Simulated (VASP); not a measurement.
## A VASP 6.6.1 single-point calculation on MgS

INCAR

```
LASPH = .TRUE.
IBRION = -1
ENCUT = 520
NSW = 0
SIGMA = 0.01
NBANDS = 11
LWAVE = .FALSE.
EDIFF = 1E-7
ALGO = Normal
METAGGA = R2SCAN
LREAL = .FALSE.
LCHARG = .FALSE.
NELM = 94
PREC = Accurate
ISIF = 2
ISMEAR = 0
```

KPOINTS

```
KPOINTS created by Atomic Simulation Environment
0
Gamma
1 1 1
0 0 0
```

POSCAR

```
Mg S
 1.0000000000000000
     0.0000000000000000    2.8308768411016469    2.8308768411016469
     2.8308768411016469    0.0000000000000000    2.8308768411016469
     2.8308768411016469    2.8308768411016469    0.0000000000000000
 Mg  S
   1   1
Cartesian
  0.0000000000000000  0.0000000000000000  0.0000000000000000
  1.4154384205508233  1.4154384205508233  1.4154384205508233
```

The recommended PBE PAW datasets give the neutral cell 8 valence electrons.

Command

```
mpirun -np 1 vasp_std
```

OSZICAR

```
N       E                     dE             d eps       ncg     rms          rms(c)
DAV:   1     0.263483131158E+02    0.26348E+02   -0.37074E+03    22   0.569E+02
DAV:   2    -0.925823448723E+01   -0.35607E+02   -0.34535E+02    22   0.122E+02
DAV:   3    -0.112114352070E+02   -0.19532E+01   -0.19522E+01    28   0.261E+01
DAV:   4    -0.112236676024E+02   -0.12232E-01   -0.12232E-01    22   0.256E+00
DAV:   5    -0.112238085919E+02   -0.14099E-03   -0.14099E-03    28   0.274E-01    0.648E+00
DAV:   6    -0.826895372360E+01    0.29549E+01   -0.45331E+00    22   0.941E+00    0.682E+00
DAV:   7    -0.814124254085E+01    0.12771E+00   -0.14602E+00    22   0.473E+00    0.695E+00
DAV:   8    -0.822176646152E+01   -0.80524E-01   -0.27871E-02    25   0.129E+00    0.553E-01
DAV:   9    -0.822986969742E+01   -0.81032E-02   -0.68030E-03    25   0.483E-01    0.287E-01
DAV:  10    -0.823198090602E+01   -0.21112E-02   -0.14158E-03    22   0.282E-01    0.729E-02
DAV:  11    -0.823200768237E+01   -0.26776E-04   -0.11390E-04    25   0.511E-02    0.156E-02
DAV:  12    -0.823201244602E+01   -0.47637E-05   -0.64753E-06    28   0.183E-02    0.195E-02
DAV:  13    -0.823201270005E+01   -0.25403E-06   -0.69789E-07    22   0.455E-03    0.107E-02
DAV:  14    -0.823201271467E+01   -0.14619E-07   -0.47540E-08    28   0.127E-03
   1 F= -.82320127E+01 E0= -.82320127E+01  d E =-.217741E-25
```

Standard output (part)

```
POSCAR found type information on POSCAR MgS
 POSCAR found :  2 types and       2 ions
 LDA part: xc-table for (None), standard interpolation
 POSCAR, INCAR and KPOINTS ok, starting setup
 WAVECAR not read
 entering main loop
```

It converged. Results: gap between bands v and c on the k mesh 3.65 eV; least direct gap on the k mesh 3.65 eV; pressure 19.9 GPa. Band v is the last that the valence electrons fill when counted band by band, and c is the next.

Q: Why shouldn't this run be trusted?

A: One k point for a small cell. On sound settings r²SCAN gives a gap of 4.13 eV on its mesh and a pressure of -0.3 GPa for the intended cell. This run's energy (σ→0) differs from it by 3609 meV an atom.

The VASP run behind this (2 atoms in its input) took 12 s of wall time on one MPI rank of Intel Xeon Platinum 8488C. The host was shared with other jobs.
